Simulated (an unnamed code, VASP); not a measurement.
# TiTe2 in two plane-wave programs, part 2 of 3

Aim: how closely do two programs agree when they are given the same cell, functional and k mesh? The cell is taken from a series of runs on this material, whose earlier steps may have relaxed, scaled, displaced or heated it; both programs get it as it stands.

VASP 6.6.1 and the unnamed code.

So far: Set-up; the unnamed code: zone-centre phonons, PBE, pair 1.

## 3. VASP: zone-centre phonons, PBE, pair 1

Level of this step: PBE, no spin polarisation; plane waves and PAW (Ti_sv, Te) (VASP).

The same cell, functional, mesh and smearing now go to VASP, with its own data sets.

Lines of VASP's logs that name or quote its potential files are left out.

INCAR

```
SYSTEM = TiTe2
PREC = Accurate
ENCUT = 500
EDIFF = 1E-08
NELM = 120
ISMEAR = 1
SIGMA = 0.2
LREAL = .FALSE.
ALGO = Normal
GGA = PE
NBANDS = 18
LASPH = .TRUE.
LORBIT = 11
LWAVE = .FALSE.
LCHARG = .FALSE.
ISIF = 2
IBRION = 8
GGA_COMPAT = .FALSE.
NELMDL = -8
KPAR = 2
```

POSCAR

```
TiTe2
1.0
    3.8290676623      0.0000000000      0.0000000000
   -1.9145338311      3.2510488906      0.0000000000
    0.0000000000      0.0000000000     30.4240000000
Ti Te
1 2
Direct
    0.0000000000      0.0000000000      0.3286878780
    0.3349740062      0.6699480123      0.3853996559
    0.6650259938      0.3300519877      0.2719761001
```

KPOINTS

```
Automatic mesh
0
Gamma
12 12 1
0 0 0
```

PAW data sets: Ti_sv and Te (PBE family, release 64).

Command:

```
$ mpirun -np 2 vasp_std
```

Numbers of over 12 decimals in the logs are rounded to 6 here.

Log:

```text
[banner, memory and clock lines left out]
running    2 mpi-ranks, on    1 nodes
 distrk:  each k-point on    1 cores,    2 groups
 distr:  one band on    1 cores,    1 groups

 POSCAR found type information on POSCAR TiTe
 POSCAR found :  2 types and       3 ions
 LDA part: xc-table for (Slater+PW92), standard interpolation
 POSCAR, INCAR and KPOINTS ok, starting setup
 FFT: planning ... GRIDC
 FFT: planning ... GRID_SOFT
 FFT: planning ... GRID
 WAVECAR not read
 entering main loop
       N       E                     dE             d eps       ncg     rms          rms(c)
DAV:   1     0.149117185671E+03    0.14912E+03   -0.98477E+03  1908   0.933E+02
DAV:   2     0.127574636420E+01   -0.14784E+03   -0.14455E+03  2044   0.220E+02
DAV:   3    -0.174761686106E+02   -0.18752E+02   -0.18650E+02  2866   0.714E+01
DAV:   4    -0.185266971694E+02   -0.10505E+01   -0.10462E+01  2146   0.168E+01
DAV:   5    -0.186405028480E+02   -0.11381E+00   -0.11374E+00  2470   0.422E+00
DAV:   6    -0.186414138590E+02   -0.91101E-03   -0.91091E-03  2210   0.501E-01
DAV:   7    -0.186414443961E+02   -0.30537E-04   -0.30536E-04  2434   0.788E-02
DAV:   8    -0.186414446224E+02   -0.22628E-06   -0.22595E-06  2170   0.777E-03    0.119E+01
DAV:   9    -0.187815807303E+02   -0.14014E+00   -0.41669E+01  1800   0.403E+01    0.168E+01
DAV:  10    -0.167104756077E+02    0.20711E+01   -0.48351E+01  1970   0.389E+01    0.659E+00
DAV:  11    -0.162938313773E+02    0.41664E+00   -0.14488E+00  1702   0.819E+00    0.293E+00
DAV:  12    -0.162015680201E+02    0.92263E-01   -0.12472E+00  2154   0.723E+00    0.172E+00
DAV:  13    -0.161932950457E+02    0.82730E-02   -0.41231E-01  1884   0.478E+00    0.103E+00
DAV:  14    -0.161805975111E+02    0.12698E-01   -0.10649E-01  1764   0.241E+00    0.314E-01
[...]
DAV:  26    -0.161800441828E+02   -0.45797E-05   -0.25883E-07  1846   0.249E-03    0.154E-03
DAV:  27    -0.161800448803E+02   -0.69750E-06   -0.97386E-09  1576   0.787E-04    0.109E-03
DAV:  28    -0.161800464648E+02   -0.15845E-05   -0.19531E-08  1392   0.667E-04    0.439E-04
DAV:  29    -0.161800467680E+02   -0.30312E-06   -0.13859E-09  1400   0.255E-04    0.339E-04
DAV:  30    -0.161800472976E+02   -0.52962E-06   -0.90495E-09  1442   0.299E-04    0.802E-05
DAV:  31    -0.161800473176E+02   -0.20016E-07    0.34414E-10  1304   0.115E-04    0.409E-05
DAV:  32    -0.161800473510E+02   -0.33380E-07    0.25644E-10  1188   0.110E-04    0.344E-05
DAV:  33    -0.161800473574E+02   -0.64483E-08    0.69322E-10  1004   0.529E-05
   1 F= -.16180047E+02 E0= -.16181315E+02  d E =0.380254E-02
 Linear response reoptimize wavefunctions to high precision
DAV:   1    -0.161800473599E+02   -0.25129E-08    0.73750E-10  1110   0.208E-05
DAV:   2    -0.161800473600E+02   -0.12733E-10    0.72635E-10   984   0.870E-06
 Linear response DOF=           6
 Linear response progress:
  Degree of freedom:   1/  6
       N       E                     dE             d eps       ncg     rms          rms(c)
RMM:   1    -0.746375121075E+00   -0.74638E+00    0.11305E+01  1568   0.135E+02
RMM:   2    -0.702776225438E+00    0.43599E-01   -0.44150E-01  2666   0.509E+00    0.209E-01
RMM:   3    -0.699974118963E+00    0.28021E-02   -0.23730E-02  3033   0.109E+00    0.108E-01
RMM:   4    -0.700309473185E+00   -0.33535E-03   -0.15666E-02  3571   0.487E-01    0.386E-02
RMM:   5    -0.701635371648E+00   -0.13259E-02   -0.93601E-04  3670   0.160E-01    0.179E-02
RMM:   6    -0.702211383115E+00   -0.57601E-03   -0.27744E-04  3529   0.746E-02    0.144E-02
RMM:   7    -0.702254271545E+00   -0.42888E-04   -0.53058E-05  3548   0.372E-02    0.258E-03
RMM:   8    -0.702224222089E+00    0.30049E-04   -0.28590E-05  3948   0.174E-02    0.104E-03
RMM:   9    -0.702245292786E+00   -0.21071E-04   -0.10983E-05  3935   0.839E-03    0.351E-04
RMM:  10    -0.702246131356E+00   -0.83857E-06   -0.88911E-06  4082   0.455E-03    0.226E-04
RMM:  11    -0.702255450064E+00   -0.93187E-05   -0.69124E-06  3889   0.282E-03    0.123E-04
[...]
RMM:  21    -0.732599699082E+00   -0.38790E-06   -0.47358E-06  3646   0.219E-03    0.228E-05
RMM:  22    -0.732599689930E+00    0.91512E-08   -0.36254E-06  3871   0.197E-03    0.446E-05
RMM:  23    -0.732599739665E+00   -0.49734E-07   -0.31883E-06  3563   0.181E-03    0.613E-05
RMM:  24    -0.732599775103E+00   -0.35438E-07   -0.28515E-06  4039   0.165E-03    0.963E-05
RMM:  25    -0.732599938426E+00   -0.16332E-06   -0.25250E-06  3275   0.153E-03    0.152E-04
RMM:  26    -0.732599978968E+00   -0.40543E-07   -0.22009E-06  3630   0.140E-03    0.195E-04
RMM:  28    -0.732600022676E+00   -0.20997E-07   -0.17306E-06  3683   0.120E-03    0.244E-04
RMM:  29    -0.732600050718E+00   -0.28042E-07   -0.18082E-06  3346   0.111E-03    0.271E-04
RMM:  30    -0.732600054500E+00   -0.37823E-08   -0.17592E-06  3415   0.104E-03    0.289E-04
RMM:  31    -0.732600075299E+00   -0.20798E-07   -0.14748E-06  3156   0.967E-04    0.313E-04
RMM:  32    -0.732600074070E+00    0.12293E-08   -0.16160E-06  3294   0.905E-04    0.330E-04
RMM:  33    -0.732600107845E+00   -0.33775E-07   -0.12051E-06  3263   0.850E-04    0.352E-04
RMM:  34    -0.732600117903E+00   -0.10058E-07   -0.12453E-06  2874   0.797E-04    0.368E-04
 first order change of Fermi-energy  -0.66244E-03
 force on displaced ion       1 direction 3 :  -0.000  -0.275  -9.670
 Linear response progress:
  Degree of freedom:   4/  6
       N       E                     dE             d eps       ncg     rms          rms(c)
RMM:   1    -0.429410698424E-01   -0.42941E-01    0.16322E-02  6400   0.107E+00
RMM:   2    -0.416612146118E-01    0.12799E-02   -0.41110E-03  5496   0.335E-01    0.709E-02
RMM:   3    -0.418485705945E-01   -0.18736E-03   -0.71391E-04  6116   0.124E-01    0.394E-02
RMM:   4    -0.419268811889E-01   -0.78311E-04   -0.14254E-04  6686   0.511E-02    0.312E-02
RMM:   5    -0.420663081874E-01   -0.13943E-03   -0.40146E-05  5957   0.344E-02    0.542E-03
RMM:   6    -0.420612739623E-01    0.50342E-05   -0.11682E-05  6288   0.152E-02    0.437E-03
RMM:   7    -0.420591094380E-01    0.21645E-05   -0.36225E-06  6294   0.802E-03    0.231E-03
RMM:   8    -0.420568492358E-01    0.22602E-05   -0.36701E-07  6520   0.421E-03    0.450E-04
RMM:   9    -0.420574166397E-01   -0.56740E-06   -0.34654E-06  7019   0.201E-03    0.276E-04
RMM:  10    -0.420575683117E-01   -0.15167E-06    0.15565E-06  7160   0.952E-04    0.108E-04
RMM:  11    -0.420576242285E-01   -0.55917E-07   -0.78234E-07  7056   0.506E-04    0.498E-05
RMM:  12    -0.420575462464E-01    0.77982E-07    0.57006E-07  7108   0.284E-04    0.190E-05
RMM:  13    -0.420575693967E-01   -0.23150E-07   -0.39269E-07  7145   0.164E-04    0.152E-05
RMM:  14    -0.420575809477E-01   -0.11551E-07    0.20719E-07  7054   0.972E-05    0.250E-06
RMM:  15    -0.420575812711E-01   -0.32339E-09   -0.14059E-07  7221   0.611E-05    0.288E-06
RMM:  16    -0.420575880750E-01   -0.68039E-08    0.78196E-08  7145   0.418E-05    0.737E-07
 first order change of Fermi-energy  -0.78630E-03
 force on displaced ion       2 direction 1 :  -2.817  -0.001  -0.001
 Linear response progress:
  Degree of freedom:   5/  6
       N       E                     dE             d eps       ncg     rms          rms(c)
RMM:   1    -0.426747565475E-01   -0.42675E-01    0.13238E-02  3737   0.107E+00
RMM:   2    -0.412039439478E-01    0.14708E-02   -0.40500E-03  3219   0.334E-01    0.694E-02
RMM:   3    -0.413896950852E-01   -0.18575E-03   -0.70872E-04  3551   0.125E-01    0.381E-02
RMM:   4    -0.414691268915E-01   -0.79432E-04   -0.14699E-04  3727   0.554E-02    0.306E-02
RMM:   5    -0.415480749512E-01   -0.78948E-04   -0.44399E-05  3220   0.454E-02    0.276E-02
RMM:   6    -0.416004615864E-01   -0.52387E-04   -0.22143E-05  3078   0.361E-02    0.473E-03
RMM:   7    -0.415974658754E-01    0.29957E-05   -0.85384E-06  3979   0.143E-02    0.287E-03
RMM:   8    -0.415948743184E-01    0.25916E-05   -0.23931E-06  4030   0.533E-03    0.977E-04
RMM:   9    -0.415943090002E-01    0.56532E-06   -0.11637E-06  4003   0.244E-03    0.310E-04
RMM:  10    -0.415941226260E-01    0.18637E-06   -0.20385E-06  4047   0.117E-03    0.160E-04
RMM:  11    -0.415942335449E-01   -0.11092E-06    0.52349E-07  4131   0.617E-04    0.602E-05
RMM:  12    -0.415942642891E-01   -0.30744E-07   -0.61358E-07  4189   0.339E-04    0.394E-05
RMM:  13    -0.415942302825E-01    0.34007E-07    0.10055E-07  4094   0.198E-04    0.114E-05
RMM:  14    -0.415942298892E-01    0.39332E-09   -0.30353E-07  4247   0.120E-04    0.969E-06
RMM:  15    -0.415942520147E-01   -0.22125E-07   -0.76076E-08  4060   0.785E-05    0.385E-06
RMM:  16    -0.415942473650E-01    0.46497E-08   -0.11344E-07  4179   0.562E-05    0.222E-06
RMM:  17    -0.415942591227E-01   -0.11758E-07   -0.13534E-08  3968   0.454E-05    0.216E-06
RMM:  18    -0.415942618722E-01   -0.27496E-08   -0.89634E-08  3914   0.381E-05    0.237E-06
 first order change of Fermi-energy  -0.71717E-03
 force on displaced ion       2 direction 2 :  -0.000  -2.802  -0.131
 Linear response progress:
  Degree of freedom:   6/  6
       N       E                     dE             d eps       ncg     rms          rms(c)
RMM:   1    -0.813314710313E-01   -0.81331E-01    0.35221E-02  3696   0.121E+00
RMM:   2    -0.797092575132E-01    0.16222E-02   -0.47845E-03  3350   0.356E-01    0.115E-01
RMM:   3    -0.799131405071E-01   -0.20388E-03   -0.90695E-04  3079   0.208E-01    0.115E-01
RMM:   4    -0.798201085026E-01    0.93032E-04   -0.39942E-04  3030   0.157E-01    0.507E-02
RMM:   5    -0.798390879200E-01   -0.18979E-04   -0.11329E-04  3360   0.649E-02    0.363E-02
RMM:   6    -0.798933704678E-01   -0.54283E-04   -0.41982E-05  3322   0.452E-02    0.971E-03
RMM:   7    -0.798891515317E-01    0.42189E-05   -0.15872E-05  3785   0.222E-02    0.558E-03
RMM:   8    -0.798890654597E-01    0.86072E-07   -0.39286E-06  3986   0.107E-02    0.286E-03
RMM:   9    -0.798888478815E-01    0.21758E-06   -0.95221E-07  3907   0.517E-03    0.124E-03
RMM:  10    -0.798899785735E-01   -0.11307E-05   -0.16673E-06  3972   0.254E-03    0.612E-04
RMM:  11    -0.798902995112E-01   -0.32094E-06    0.85638E-07  3789   0.143E-03    0.364E-04
RMM:  12    -0.798902722719E-01    0.27239E-07   -0.99965E-07  3891   0.728E-04    0.103E-04
RMM:  13    -0.798904352738E-01   -0.16300E-06   -0.99614E-07  3874   0.397E-04    0.381E-05
RMM:  14    -0.798906980599E-01   -0.26279E-06   -0.65172E-07  3596   0.276E-04    0.879E-05
[...]
RMM:  43    -0.798909774822E-01    0.19716E-09   -0.27041E-07  1485   0.337E-05    0.155E-07
RMM:  44    -0.798909761568E-01    0.13254E-08   -0.14487E-07  1470   0.337E-05    0.303E-07
RMM:  45    -0.798909776230E-01   -0.14662E-08   -0.23015E-07  1466   0.336E-05    0.189E-07
RMM:  46    -0.798909777256E-01   -0.10264E-09   -0.20834E-07  1507   0.337E-05    0.118E-07
RMM:  47    -0.798909767762E-01    0.94944E-09   -0.26345E-07  1533   0.337E-05    0.261E-07
RMM:  48    -0.798909753731E-01    0.14031E-08   -0.10981E-07  1454   0.336E-05    0.715E-07
RMM:  49    -0.798909774808E-01   -0.21077E-08   -0.23480E-07  1455   0.335E-05    0.265E-07
RMM:  50    -0.798909774942E-01   -0.13313E-10   -0.14391E-07  1474   0.335E-05    0.907E-08
 first order change of Fermi-energy   0.19874E+00
 force on displaced ion       2 direction 3 :  -0.000  -0.122  -6.542
 Linear response finished
```

Parts of OUTCAR (step 3):

```text
ion  position               nearest neighbor table
   1  0.000  0.000  0.329-   3 2.78   2 2.78   3 2.79   2 2.79   3 2.79   2 2.79
   2  0.335  0.670  0.385-   1 2.78   1 2.79   1 2.79
   3  0.665  0.330  0.272-   1 2.78   1 2.79   1 2.79

  LATTYP: Found a base centered orthorhombic cell.
 ALAT       =     3.8290676623
 B/A-ratio  =     1.6980890271
 C/A-ratio  =     7.9455373170

 Subroutine GETGRP returns: Found  4 space group operations
 (whereof  2 operations were pure point group operations)

The static configuration has the point symmetry C_1h.
 The point group associated with its full space group is C_2h.

 Found     43 irreducible k-points:

   k-points           NKPTS =     43   k-points in BZ     NKDIM =     43   number of bands    NBANDS=     18

   dimension x,y,z NGX =    28 NGY =   28 NGZ =  224
   dimension x,y,z NGXF=    56 NGYF=   56 NGZF=  448

   ENCUT  =  500.0 eV  36.75 Ry    6.06 a.u.   6.98  6.88 55.47*2*pi/ulx,y,z

   NELECT =      24.0000    total number of electrons

 k-points in reciprocal lattice and weights: Automatic mesh
   0.00000000  0.00000000  0.00000000       0.007
   0.08333333  0.00000000  0.00000000       0.028
   0.16666667  0.00000000  0.00000000       0.028
   0.25000000  0.00000000  0.00000000       0.028
   0.33333333 -0.00000000  0.00000000       0.028
   0.41666667  0.00000000  0.00000000       0.028
   0.50000000  0.00000000  0.00000000       0.014
   0.00000000  0.08333333  0.00000000       0.014
   0.08333333  0.08333333  0.00000000       0.028
[...]
0.16666667  0.41666667  0.00000000       0.014
   0.00000000  0.50000000  0.00000000       0.007

 average (electrostatic) potential at core
       1 -84.0761       2 -96.4292       3 -96.4292

  Total       -0.6813972     -0.1685162      0.0175631     -0.0000000     -0.0004766     -0.0000000
  in kB       -2.8825582     -0.7128850      0.0742983     -0.0000000     -0.0020162     -0.0000000
  external PRESSURE =      -1.1737150 kB  Pullay stress =       0.0000000 kB

  energy-cutoff  :      500.00
  volume of cell :      378.73
      direct lattice vectors                 reciprocal lattice vectors
     3.829067662  0.000000000  0.000000000     0.261160180  0.153796518  0.000000000
    -1.914533831  3.251048891  0.000000000     0.000000000  0.307593036  0.000000000
     0.000000000  0.000000000 30.424000000     0.000000000  0.000000000  0.032868788

 POSITION                                       TOTAL-FORCE (eV/Angst)
 -----------------------------------------------------------------------------------
      0.00000      0.00000     10.00000         0.000000      0.000000      0.000000
      0.00000      2.17803     11.72540        -0.000000     -0.000092      0.008836
      1.91453      1.07302      8.27460         0.000000      0.000092     -0.008836
 -----------------------------------------------------------------------------------
    total drift:                                0.000000      0.000000     -0.000054

 Eigenvectors and eigenvalues of the dynamical matrix
 ----------------------------------------------------

   1 f  =    7.661143 THz    48.136384 2PiTHz  255.548238 cm-1    31.683929 meV
             X         Y         Z           dx          dy          dz
      0.000000  0.000000 10.000000     0.000000    0.038561    0.916772
      0.000000  2.178034 11.725399    -0.000000   -0.011976   -0.280851
      1.914534  1.073015  8.274601    -0.000000   -0.011976   -0.280851

   2 f  =    4.446144 THz    27.935945 2PiTHz  148.307390 cm-1    18.387765 meV
             X         Y         Z           dx          dy          dz
      0.000000  0.000000 10.000000     0.917825    0.000000   -0.000000
      0.000000  2.178034 11.725399    -0.280711   -0.000000    0.000000
      1.914534  1.073015  8.274601    -0.280711   -0.000000    0.000000

   3 f  =    4.356467 THz    27.372489 2PiTHz  145.316097 cm-1    18.016892 meV
             X         Y         Z           dx          dy          dz
      0.000000  0.000000 10.000000    -0.000000    0.915870   -0.038683
      0.000000  2.178034 11.725399     0.000000   -0.282320    0.011778
      1.914534  1.073015  8.274601     0.000000   -0.282320    0.011778

   4 f  =    3.975370 THz    24.977989 2PiTHz  132.604086 cm-1    16.440804 meV
             X         Y         Z           dx          dy          dz
      0.000000  0.000000 10.000000    -0.000000    0.000000    0.000000
      0.000000  2.178034 11.725399    -0.000000   -0.018778   -0.706857
      1.914534  1.073015  8.274601     0.000000    0.018778    0.706857

   5 f  =    2.772542 THz    17.420398 2PiTHz   92.482062 cm-1    11.466309 meV
             X         Y         Z           dx          dy          dz
      0.000000  0.000000 10.000000    -0.000000    0.000000    0.000000
      0.000000  2.178034 11.725399    -0.000000   -0.706857    0.018778
      1.914534  1.073015  8.274601     0.000000    0.706857   -0.018778

   6 f  =    2.770462 THz    17.407329 2PiTHz   92.412679 cm-1    11.457707 meV
             X         Y         Z           dx          dy          dz
      0.000000  0.000000 10.000000    -0.000000   -0.000000   -0.000000
      0.000000  2.178034 11.725399     0.707107   -0.000000    0.000000
      1.914534  1.073015  8.274601    -0.707107    0.000000   -0.000000

   7 f/i=    0.000524 THz     0.003295 2PiTHz    0.017495 cm-1     0.002169 meV
             X         Y         Z           dx          dy          dz
      0.000000  0.000000 10.000000     0.000000   -0.018616    0.397092
      0.000000  2.178034 11.725399     0.000000   -0.030360    0.648123
      1.914534  1.073015  8.274601     0.000000   -0.030360    0.648123

   8 f/i=    0.002319 THz     0.014569 2PiTHz    0.077344 cm-1     0.009589 meV
             X         Y         Z           dx          dy          dz
      0.000000  0.000000 10.000000     0.396986   -0.000000   -0.000000
      0.000000  2.178034 11.725399     0.649000   -0.000000   -0.000000
      1.914534  1.073015  8.274601     0.649000   -0.000000   -0.000000

   9 f/i=    0.010350 THz     0.065032 2PiTHz    0.345243 cm-1     0.042805 meV
             X         Y         Z           dx          dy          dz
      0.000000  0.000000 10.000000     0.000000    0.399186    0.018710
      0.000000  2.178034 11.725399     0.000000    0.647480    0.030331
      1.914534  1.073015  8.274601     0.000000    0.647480    0.030331

 ELASTIC MODULI CONTR FROM IONIC RELAXATION (kBar)
 Direction    XX          YY          ZZ          XY          YZ          ZX
 --------------------------------------------------------------------------------
 XX         -58.0038    -40.2706   -100.6594     -0.0000     30.4003      0.0000
 YY         -40.2706    -61.1603   -102.9824     -0.0000    -35.1106     -0.0000
 ZZ        -100.6594   -102.9824   -207.6768     -0.0000     -3.2836     -0.0000
 XY          -0.0000     -0.0000     -0.0000    -11.8977     -0.0000     32.1069
 YZ          30.4003    -35.1106     -3.2836     -0.0000   -111.1195     -0.0000
 ZX           0.0000     -0.0000     -0.0000     32.1069     -0.0000    -86.6434
 --------------------------------------------------------------------------------
```

This run has no spin polarisation, so a moment on Ti, if there is one, isn't seen.

## 4. Differences

Known differences besides the potentials themselves: the unnamed code cuts the interaction across the vacuum, VASP repeats the sheet without a dipole correction; the data sets hold 44 valence electrons in the unnamed code (on its PAW soft_1 files) and 24 in VASP; the cutoff is 420 eV in the unnamed code and 500 eV in VASP. Total energies have different zeros and are not compared.

The two programs side by side:

```
             quantity  unnamed  VASP  difference
optical mode 1 (cm⁻¹)    92.2   92.4     -0.24 %
optical mode 2 (cm⁻¹)    92.5   92.5     +0.02 %
optical mode 3 (cm⁻¹)   132.7  132.6     +0.05 %
optical mode 4 (cm⁻¹)   144.7  145.3     -0.40 %
optical mode 5 (cm⁻¹)   147.6  148.3     -0.48 %
optical mode 6 (cm⁻¹)   255.5  255.5     -0.01 %
```

Modes are paired by rising frequency, not by their patterns, so a pair may set unlike modes beside each other; they are those without the splitting of longitudinal modes. Where the cell holds vacuum, a pressure given here is an average over it and none of the material.

(Part 2 of 3 ends here.)

[Lines on the potential files, build, host, timing and source positions are cut from VASP's logs without a mark.]

[Logs are printed without paths, hosts, clocks, repeated set-up lines and the standing remarks that a program may print on its own settings, such as how far it seeks lower states.]

[Hosts, paths, dates, database ids (printed as entryN), source tags and the programs' standing remarks are cut or masked in the printed files.]

[VASP runs that did not converge can be left out without a line of their own.]
